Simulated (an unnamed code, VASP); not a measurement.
# Cross-check of CuOs (Cu-Os-Os-Cu stack, (100) layers) between VASP and the unnamed code, part 3 of 3

Wanted: the spread between two codes on one cell, functional and k mesh. The cell is taken from a series of runs on this material, whose earlier steps may have relaxed, scaled, displaced or heated it; both programs get it as it stands.

VASP 6.6.1 and the unnamed code.

So far: Starting point; the unnamed code: zone-centre phonons, PBE; VASP: zone-centre phonons, PBE.

### 3. VASP: zone-centre phonons, PBE (continued)

Level of this step: PBE; plane waves and PAW (Cu, Os) (VASP).

Numbers of over 12 decimals in the logs are rounded to 6 here.

From OUTCAR (step 3):

```text
ion  position               nearest neighbor table
   1  0.000  0.000  0.160-   3 2.65   3 2.65   3 2.65   3 2.65
   2  0.500  0.500  0.314-   4 2.65   4 2.65   4 2.65   4 2.65
   3  0.500  0.500  0.212-   4 2.61   4 2.61   4 2.61   4 2.61   1 2.65   1 2.65   1 2.65   1 2.65

  LATTYP: Found a simple tetragonal cell.
 ALAT       =     2.7142996172
 C/A-ratio  =    13.0034566100

 Subroutine GETGRP returns: Found 16 space group operations
 (whereof  8 operations were pure point group operations)

The static configuration has the point symmetry C_4v.
 The point group associated with its full space group is D_4h.

 Found     10 irreducible k-points:

   k-points           NKPTS =     10   k-points in BZ     NKDIM =     10   number of bands    NBANDS=     25

   dimension x,y,z NGX =    24 NGY =   24 NGZ =  288
   dimension x,y,z NGXF=    48 NGYF=   48 NGZF=  576

   ENCUT  =  600.0 eV  44.10 Ry    6.64 a.u.   5.42  5.42 70.49*2*pi/ulx,y,z

   NELECT =      38.0000    total number of electrons

 k-points in reciprocal lattice and weights: Automatic mesh
   0.00000000  0.00000000  0.00000000       0.028
   0.16666667  0.00000000  0.00000000       0.111
   0.33333333  0.00000000  0.00000000       0.111
   0.50000000  0.00000000  0.00000000       0.056
   0.16666667  0.16666667  0.00000000       0.111
   0.33333333  0.16666667  0.00000000       0.222
   0.50000000  0.16666667  0.00000000       0.111
   0.33333333  0.33333333  0.00000000       0.111
   0.50000000  0.33333333  0.00000000       0.111
   0.50000000  0.50000000  0.00000000       0.028

 average (electrostatic) potential at core
       1 -72.5974       2 -72.5974       3 -54.0665       4 -54.0664

  Total        0.9300314      0.9300314     -0.7453969      0.0000000      0.0000000      0.0000000
  in kB        5.7302827      5.7302827     -4.5926780      0.0000000      0.0000000      0.0000000
  external PRESSURE =       2.2892958 kB  Pullay stress =       0.0000000 kB

  energy-cutoff  :      600.00
  volume of cell :      260.04
      direct lattice vectors                 reciprocal lattice vectors
     2.714299617  0.000000000  0.000000000     0.368419166  0.000000000  0.000000000
     0.000000000  2.714299617  0.000000000     0.000000000  0.368419166  0.000000000
     0.000000000  0.000000000 35.295277299     0.000000000  0.000000000  0.028332402

 POSITION                                       TOTAL-FORCE (eV/Angst)
 -----------------------------------------------------------------------------------
      0.00000      0.00000      5.65865        -0.000000      0.000000     -0.029827
      1.35715      1.35715     11.08899        -0.000000      0.000000      0.029827
      1.35715      1.35715      7.48882         0.000000      0.000000      0.504668
      0.00000      0.00000      9.25882        -0.000000      0.000000     -0.504668
 -----------------------------------------------------------------------------------
    total drift:                                0.000000      0.000000     -0.000062

 Eigenvectors and eigenvalues of the dynamical matrix
 ----------------------------------------------------

   1 f  =    6.294399 THz    39.548874 2PiTHz  209.958542 cm-1    26.031530 meV
             X         Y         Z           dx          dy          dz
      0.000000  0.000000  5.658652    -0.000000   -0.000000   -0.292879
      1.357150  1.357150 11.088988     0.000000    0.000000    0.292879
      1.357150  1.357150  7.488825     0.000000    0.000000    0.643601
      0.000000  0.000000  9.258815    -0.000000   -0.000000   -0.643601

   2 f  =    5.630882 THz    35.379878 2PiTHz  187.826020 cm-1    23.287448 meV
             X         Y         Z           dx          dy          dz
      0.000000  0.000000  5.658652    -0.000000    0.000000   -0.612231
      1.357150  1.357150 11.088988     0.000000   -0.000000   -0.612231
      1.357150  1.357150  7.488825     0.000000   -0.000000    0.353799
      0.000000  0.000000  9.258815    -0.000000    0.000000    0.353799

   3 f  =    5.308071 THz    33.351596 2PiTHz  177.058202 cm-1    21.952409 meV
             X         Y         Z           dx          dy          dz
      0.000000  0.000000  5.658652     0.132894    0.036709   -0.000000
      1.357150  1.357150 11.088988    -0.132894   -0.036709   -0.000000
      1.357150  1.357150  7.488825    -0.668501   -0.184658    0.000000
      0.000000  0.000000  9.258815     0.668501    0.184658    0.000000

   4 f  =    5.308071 THz    33.351596 2PiTHz  177.058202 cm-1    21.952409 meV
             X         Y         Z           dx          dy          dz
      0.000000  0.000000  5.658652    -0.036709    0.132894   -0.000000
      1.357150  1.357150 11.088988     0.036709   -0.132894    0.000000
      1.357150  1.357150  7.488825     0.184658   -0.668501   -0.000000
      0.000000  0.000000  9.258815    -0.184658    0.668501   -0.000000

   5 f  =    4.530285 THz    28.464621 2PiTHz  151.114047 cm-1    18.735746 meV
             X         Y         Z           dx          dy          dz
      0.000000  0.000000  5.658652     0.000000   -0.000000   -0.643601
      1.357150  1.357150 11.088988    -0.000000   -0.000000    0.643601
      1.357150  1.357150  7.488825    -0.000000    0.000000   -0.292879
      0.000000  0.000000  9.258815     0.000000    0.000000    0.292879

   6 f  =    3.679434 THz    23.118567 2PiTHz  122.732716 cm-1    15.216911 meV
             X         Y         Z           dx          dy          dz
      0.000000  0.000000  5.658652    -0.265103   -0.550703   -0.000000
      1.357150  1.357150 11.088988    -0.265103   -0.550703   -0.000000
      1.357150  1.357150  7.488825     0.154238    0.320401   -0.000000
      0.000000  0.000000  9.258815     0.154238    0.320401   -0.000000

   7 f  =    3.679434 THz    23.118567 2PiTHz  122.732716 cm-1    15.216911 meV
             X         Y         Z           dx          dy          dz
      0.000000  0.000000  5.658652    -0.550703    0.265103   -0.000000
      1.357150  1.357150 11.088988    -0.550703    0.265103    0.000000
      1.357150  1.357150  7.488825     0.320401   -0.154238    0.000000
      0.000000  0.000000  9.258815     0.320401   -0.154238    0.000000

   8 f  =    3.058219 THz    19.215354 2PiTHz  102.011190 cm-1    12.647770 meV
             X         Y         Z           dx          dy          dz
      0.000000  0.000000  5.658652     0.563637    0.404110    0.000000
      1.357150  1.357150 11.088988    -0.563637   -0.404110   -0.000000
      1.357150  1.357150  7.488825     0.112047    0.080334    0.000000
      0.000000  0.000000  9.258815    -0.112047   -0.080334   -0.000000

   9 f  =    3.058219 THz    19.215354 2PiTHz  102.011190 cm-1    12.647770 meV
             X         Y         Z           dx          dy          dz
      0.000000  0.000000  5.658652     0.404110   -0.563637   -0.000000
      1.357150  1.357150 11.088988    -0.404110    0.563637   -0.000000
      1.357150  1.357150  7.488825     0.080334   -0.112047   -0.000000
      0.000000  0.000000  9.258815    -0.080334    0.112047   -0.000000

  10 f/i=    0.000551 THz     0.003459 2PiTHz    0.018363 cm-1     0.002277 meV
             X         Y         Z           dx          dy          dz
      0.000000  0.000000  5.658652     0.000000   -0.000000    0.353799
      1.357150  1.357150 11.088988     0.000000   -0.000000    0.353799
      1.357150  1.357150  7.488825     0.000000   -0.000000    0.612231
      0.000000  0.000000  9.258815     0.000000   -0.000000    0.612231

  11 f/i=    0.010434 THz     0.065558 2PiTHz    0.348037 cm-1     0.043151 meV
             X         Y         Z           dx          dy          dz
      0.000000  0.000000  5.658652    -0.354919   -0.021879    0.000000
      1.357150  1.357150 11.088988    -0.354919   -0.021879    0.000000
      1.357150  1.357150  7.488825    -0.610032   -0.037605    0.000000
      0.000000  0.000000  9.258815    -0.610032   -0.037605    0.000000

  12 f/i=    0.010434 THz     0.065558 2PiTHz    0.348037 cm-1     0.043151 meV
             X         Y         Z           dx          dy          dz
      0.000000  0.000000  5.658652    -0.021879    0.354919    0.000000
      1.357150  1.357150 11.088988    -0.021879    0.354919    0.000000
      1.357150  1.357150  7.488825    -0.037605    0.610032    0.000000
      0.000000  0.000000  9.258815    -0.037605    0.610032    0.000000

 ELASTIC MODULI CONTR FROM IONIC RELAXATION (kBar)
 Direction    XX          YY          ZZ          XY          YZ          ZX
 --------------------------------------------------------------------------------
 XX        -214.5700   -214.5700   -372.3861      0.0000     -0.0000      0.0000
 YY        -214.5700   -214.5700   -372.3861      0.0000     -0.0000      0.0000
 ZZ        -372.3861   -372.3861   -646.2760      0.0000     -0.0000      0.0000
 XY           0.0000      0.0000      0.0000      0.0000      0.0000      0.0000
 YZ          -0.0000     -0.0000     -0.0000      0.0000   -253.2364     -0.0000
 ZX           0.0000      0.0000      0.0000      0.0000     -0.0000   -424.4732
 --------------------------------------------------------------------------------
```

### 4. Differences

Known differences besides the potentials themselves: the unnamed code cuts the interaction across the vacuum, VASP repeats the sheet without a dipole correction; VASP's run holds the zone centre alone; the data sets hold 70 valence electrons in the unnamed code (on its PAW soft_1 files) and 38 in VASP; the cutoff is 420 eV in the unnamed code and 600 eV in VASP. Total energies have different zeros and are not compared.

Both answers:

```
                  quantity  unnamed  VASP  difference
optical mode 1 to 2 (cm⁻¹)   102.9  102.0     +0.91 %
optical mode 3 to 4 (cm⁻¹)   123.3  122.7     +0.45 %
     optical mode 5 (cm⁻¹)   150.6  151.1     -0.32 %
optical mode 6 to 7 (cm⁻¹)   177.4  177.1     +0.19 %
     optical mode 8 (cm⁻¹)   187.5  187.8     -0.16 %
     optical mode 9 (cm⁻¹)   208.8  210.0     -0.54 %
```

Modes are paired by rising frequency, not by their patterns, so a pair may set unlike modes beside each other; they are those without the splitting of longitudinal modes. Where the cell holds vacuum, a pressure given here is an average over it and none of the material.

### 5. Summary of results

| Property | Result |
| --- | --- |
| r.m.s. difference of the optical zone-centre modes, each program's sorted by frequency (zone-centre phonons, PBE) | 0.68 cm⁻¹ |
| difference in optical mode 1 to 2 (zone-centre phonons, PBE) | +0.9 % |

In words: The r.m.s. difference of the optical zone-centre modes, each program's sorted by frequency is 0.68 cm⁻¹ (zone-centre phonons, PBE). The data sets hold unlike numbers of valence electrons (70 in the unnamed code and 38 in VASP), so part of the differences may come from the potentials. Among the rows given in per cent, the largest difference of the zone-centre phonons, PBE pair is in optical mode 1 to 2, +0.9 %. How closely two codes agree says nothing of how well the functional describes the real material.

Measured cost of the runs behind these results (DFPT phonons, PBE, CuOs, 4 atoms, k-mesh 6×6×1), on shared hosts:

| program | cutoff | q-mesh | hardware | wall time |
| --- | --- | --- | --- | --- |
| VASP | 600 eV | – | 2 MPI ranks of Intel Xeon 6975P-C (Granite Rapids) | not given |
| unnamed code | 420 eV | 2×2×1 | 4 threads of Arm Neoverse V1 | 3.2 min |

[Lines on the potential files, build, host, timing and source positions are cut from VASP's logs without a mark.]

[Logs are printed without paths, hosts, clocks, repeated set-up lines and the standing remarks that a program may print on its own settings, such as how far it seeks lower states.]

[Hosts, paths, dates, database ids (printed as entryN), source tags and the programs' standing remarks are cut or masked in the printed files.]

[VASP runs that did not converge can be left out without a line of their own.]
